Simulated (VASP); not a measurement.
Given:

```
MnAs
1.0
    3.57352     0.00000     0.00000
   -1.78676     3.09476     0.00000
    0.00000     0.00000     5.30560
Mn As
2 2
Cartesian
  0.00000   0.00000   0.00000
  0.00000   0.00000   2.65280
  0.00000   2.06317   1.32640
  1.78676   1.03158   3.97920
```
Starting moments (μB, in the order of the record's atoms Mn Mn As As): 2.4 2.4 -0.1 -0.1.

Level of theory: PBEsol GGA, VASP's PBE PAW potentials (set 64) (plane waves; VASP 6.6.1). Settings: 400 eV cut-off, 11×11×7 Γ-centred mesh, tetrahedra with Blöchl corrections, potentials Mn_pv As.

Estimate the cell moment, energy per atom (σ→0), band gap (on the k-mesh) with the smallest direct gap where there is one.

| Quantity | Result |
|---|---|
| band gap (on the k-mesh) | none (metal, semimetal or under 0.01 eV) |
| cell moment | 4.83 μB |
| energy per atom (σ→0) | -7.632 eV/atom |

Give the moment on each site (PAW-sphere projection).

| site | moment (μB) |
|---|---|
| Mn1 | 2.46 |
| Mn2 | 2.46 |
| As3 | -0.09 |
| As4 | -0.09 |

The absolute energy has meaning only against runs of the same code, potentials and settings.

The structure was generated: MnAs was put into the NiAs type type (P6_3/mmc), which need not be its known phase. It was relaxed first, which changed the volume by -30 %.
